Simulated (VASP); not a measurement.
Data:

```
CELL_PARAMETERS angstrom
      0.00000     2.42776     2.42776
      2.42776     0.00000     2.42776
      2.42776     2.42776     0.00000
ATOMIC_POSITIONS crystal
  Y  0.00000 0.00000 0.00000
  N  0.50000 0.50000 0.50000
```

These are PBEsol GGA, VASP's PBE PAW potentials (set 64) (plane waves; VASP 6.6.1) values and carry that method's errors. Settings: 600 eV cut-off, 12×12×12 Γ-centred mesh, Gaussian smearing of 0.050 eV, potentials Y_sv N.

Each row applies one change to this cell, which was relaxed at other settings and keeps the small stress of the first row; at a fixed cut-off the stress holds a Pulay part, so it need not integrate to ΔE exactly. Stress is in GPa, positive when the cell is compressed; gaps are those on the k-mesh, and 0.00 means that no gap was resolved. The gap at ±1.5 % is already below the smearing width, so the sudden drop to 0.00 at ±2.0 % need not mark the strain at which the bands overlap.

```csv
change,ΔE (meV/atom),σxx,σyy,σzz,"largest shear component, with its sign (GPa)",largest force (eV/Å),gap (eV)
none,0.0,-0.16,-0.16,-0.16,0.00,0.000,0.07
shear strain γ_xy = +0.5 %,0.1,-0.16,-0.16,-0.16,-0.63,0.000,0.06
shear strain γ_xy = -0.5 %,0.1,-0.16,-0.16,-0.16,0.63,0.000,0.06
shear strain γ_xy = +1.0 %,0.6,-0.16,-0.16,-0.17,-1.26,0.000,0.05
shear strain γ_xy = -1.0 %,0.6,-0.16,-0.16,-0.17,1.26,0.000,0.05
shear strain γ_xy = +1.5 %,1.3,-0.15,-0.15,-0.18,-1.89,0.000,0.04
shear strain γ_xy = -1.5 %,1.3,-0.15,-0.15,-0.18,1.89,0.000,0.04
shear strain γ_xy = +2.0 %,2.3,-0.14,-0.14,-0.20,-2.52,0.000,0.00
shear strain γ_xy = -2.0 %,2.3,-0.14,-0.14,-0.20,2.52,0.000,0.00
shear strain γ_xy = +2.5 %,3.5,-0.13,-0.13,-0.22,-3.15,0.000,0.00
shear strain γ_xy = -2.5 %,3.5,-0.13,-0.13,-0.22,3.15,0.000,0.00
shear strain γ_xy = +3.0 %,5.1,-0.11,-0.11,-0.25,-3.79,0.000,0.00
shear strain γ_xy = -3.0 %,5.1,-0.11,-0.11,-0.25,3.79,0.000,0.00
```

Failed runs are left out, and for metals the shear rows, which the mesh's noise covers.

The compound is YN in the rock salt structure.
